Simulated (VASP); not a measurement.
Computed with PBEsol GGA, VASP's PBE PAW potentials (set 64) (plane waves; VASP 6.6.1).

The input files of a VASP run:

File POSCAR:
```
PbO2
4.9936780
  0.9999999803   0.0000000000   0.0000000000
  0.0000000000   0.9999999803   0.0000000000
  0.0000000000   0.0000000000   0.6842322319
Pb O
2 4
Cartesian
  0.0000000000   0.0000000000   0.0000000000
  0.4999999901   0.4999999901   0.3421161160
  0.3074101755   0.3074101755   0.0000000000
  0.8074101657   0.1925898146   0.3421161160
  0.1925898146   0.8074101657   0.3421161160
  0.6925898047   0.6925898047   0.0000000000
```

### INCAR
```
! general
SYSTEM   =  PbO2
PREC     =  Accurate
ENCUT    =  520
LREAL    =  .False.
LASPH    =  .True.
ICHARG   =  11

! electronic loop
EDIFF    =  1E-7
NELM     =  100
ALGO     =  Normal
LMAXMIX  =  4

! smearing
ISMEAR   =  0
SIGMA    =  0.05

! functional
GGA      =  PS

! output
LWAVE    =  .False.
LCHARG   =  .False.
LORBIT   =  11
```

File KPOINTS:
```
k-points along high-symmetry lines
10
Line-mode
Reciprocal
  0.000000   0.000000   0.000000 ! GAMMA
  0.000000   0.500000   0.000000 ! X

  0.000000   0.500000   0.000000 ! X
  0.500000   0.500000   0.000000 ! M

  0.500000   0.500000   0.000000 ! M
  0.000000   0.000000   0.000000 ! GAMMA

  0.000000   0.000000   0.000000 ! GAMMA
  0.000000   0.000000   0.500000 ! Z

  0.000000   0.000000   0.500000 ! Z
  0.000000   0.500000   0.500000 ! R

  0.000000   0.500000   0.500000 ! R
  0.500000   0.500000   0.500000 ! A

  0.500000   0.500000   0.500000 ! A
  0.000000   0.000000   0.500000 ! Z

  0.000000   0.500000   0.000000 ! X
  0.000000   0.500000   0.500000 ! R

  0.500000   0.500000   0.000000 ! M
  0.500000   0.500000   0.500000 ! A
```

POTCAR, in this order: Pb_d O (PBE.64 set). Program: vasp_std. Read from the step before: CHGCAR.

Output of the run:

### OUTCAR
```
 ion  position               nearest neighbor table
   1  0.000  0.000  0.000-   3 2.17   6 2.17   5 2.18   4 2.18   4 2.18   5 2.18   2 3.92   2 3.92
                             2 3.92   2 3.92   2 3.92   2 3.92   2 3.92   2 3.92
   2  0.500  0.500  0.500-   4 2.17   5 2.17   3 2.18   6 2.18   3 2.18   6 2.18   1 3.92   1 3.92
                             1 3.92   1 3.92   1 3.92   1 3.92   1 3.92   1 3.92
   3  0.307  0.307  0.000-   1 2.17   2 2.18   2 2.18
   4  0.807  0.193  0.500-   2 2.17   1 2.18   1 2.18
   5  0.193  0.807  0.500-   2 2.17   1 2.18   1 2.18
   6  0.693  0.693  0.000-   1 2.17   2 2.18   2 2.18
  LATTYP: Found a simple tetragonal cell.
 ALAT       =     4.9936779014
 C/A-ratio  =     0.6842322454
 Subroutine PRICEL returns:
 Original cell was already a primitive cell.
 Subroutine GETGRP returns: Found 16 space group operations
The static configuration has the point symmetry D_2h.
 The point group associated with its full space group is D_4h.
The dynamic configuration has the point symmetry D_2h.
 Subroutine INISYM returns: Found 16 space group operations
   k-points           NKPTS =     90   k-points in BZ     NKDIM =     90   number of bands    NBANDS=     31
   number of dos      NEDOS =    301   number of ions     NIONS =      6
   total plane-waves  NPLWV =  44800
   dimension x,y,z NGX =    40 NGY =   40 NGZ =   28
   dimension x,y,z NGXF=    80 NGYF=   80 NGZF=   56
   ions per type =               2   4
   PREC   = accura    normal or accurate (medium, high low for compatibility)
   ISTART =      0    job   : 0-new  1-cont  2-samecut
   ICHARG =     11    charge: 1-file 2-atom 10-const
   ISPIN  =      1    spin polarized calculation?
   LNONCOLLINEAR =      F non collinear calculations
   LSORBIT =      F    spin-orbit coupling
   INIWAV =      1    electr: 0-lowe 1-rand  2-diag
   ENCUT  =  520.0 eV  38.22 Ry    6.18 a.u.   9.28  9.28  6.35*2*pi/ulx,y,z
   NELM   =    100;   NELMIN=  2; NELMDL= -5     # of ELM steps
   EDIFF  = 0.1E-06   stopping-criterion for ELM
   LREAL  =      F    real-space projection
   NLSPLINE    = F    spline interpolate recip. space projectors
   LMAXMIX     =    4 max onsite mixed and CHGCAR
   VOSKOWN=      0    Vosko Wilk Nusair interpolation
   EDIFFG = 0.1E-05   stopping-criterion for IOM
...
```

**OSZICAR**
```
       N       E                     dE             d eps       ncg     rms          rms(c)
DAV:   1     0.669558226184E+03    0.66956E+03   -0.26446E+04  5587   0.206E+03
DAV:   2     0.590064371664E+02   -0.61055E+03   -0.59149E+03  6042   0.557E+02
DAV:   3    -0.297092149960E+02   -0.88716E+02   -0.86904E+02  7214   0.228E+02
DAV:   4    -0.336627953816E+02   -0.39536E+01   -0.39352E+01  6446   0.506E+01
DAV:   5    -0.338411955066E+02   -0.17840E+00   -0.17834E+00  7906   0.106E+01
DAV:   6    -0.338459915029E+02   -0.47960E-02   -0.47959E-02  7018   0.157E+00
DAV:   7    -0.338461405456E+02   -0.14904E-03   -0.14904E-03  8092   0.238E-01
DAV:   8    -0.338461420454E+02   -0.14998E-05   -0.14998E-05  7132   0.251E-02
DAV:   9    -0.338461420696E+02   -0.24222E-07   -0.24345E-07  5634   0.363E-03
   1 F= -.33846142E+02 E0= -.33845372E+02  d E =-.153950E-02
```

File OUTCAR:
```
 val. band max:        4.0392499621   @ k =   0.1111   0.1111   0.0000

 cond. band min:       4.0525211154   @ k =   0.0000   0.0000   0.1111



 k-point     1 :       0.0000    0.0000    0.0000
  band No.  band energies     occupation
      1     -14.1595      2.00000
      2     -14.0455      2.00000
      3     -12.3738      2.00000
      4     -12.3738      2.00000
      5     -11.4610      2.00000
      6     -11.2598      2.00000
      7     -11.2253      2.00000
      8     -11.2253      2.00000
      9     -11.0491      2.00000
     10     -10.9370      2.00000
     11     -10.9008      2.00000
     12     -10.8704      2.00000
     13     -10.8704      2.00000
     14      -8.7847      2.00000
     15      -4.0766      2.00000
     16       0.6568      2.00000
     17       0.7254      2.00000
     18       0.7254      2.00000
     19       1.9675      2.00000
     20       2.0325      2.00000
     21       2.2601      2.00000
     22       3.3492      2.00000
     23       3.4185      2.00000
     24       3.4185      2.00000
     25       3.4477      2.00000
     26       3.4477      2.00000
     27       4.1331      0.01069
     28       8.1856      0.00000
     29       9.7517      0.00000
     30       9.7517      0.00000
     31      13.5132      0.00000

 k-point     2 :       0.0000    0.0556    0.0000
  band No.  band energies     occupation
      1     -14.1513      2.00000
      2     -14.0402      2.00000
      3     -12.4122      2.00000
      4     -12.3929      2.00000
      5     -11.4185      2.00000
      6     -11.2537      2.00000
      7     -11.2248      2.00000
      8     -11.2248      2.00000
      9     -11.0476      2.00000
     10     -10.9325      2.00000
     11     -10.9017      2.00000
     12     -10.8710      2.00000
     13     -10.8710      2.00000
     14      -8.7964      2.00000
     15      -4.0579      2.00000
     16       0.5954      2.00000
     17       0.6679      2.00000
     18       0.7408      2.00000
...
```

The density is held fixed in this step, so its total energy and stress have no physical meaning. Unless said otherwise, spin-orbit coupling is left out, though it shifts the bands of the heavy elements here.

The compound is PbO2 in the rutile structure. It was relaxed first. PBEsol makes it a metal here: the "val. band max" and "cond. band min" in the log are only the levels nearest the Fermi level on this path, not the edges of a gap.
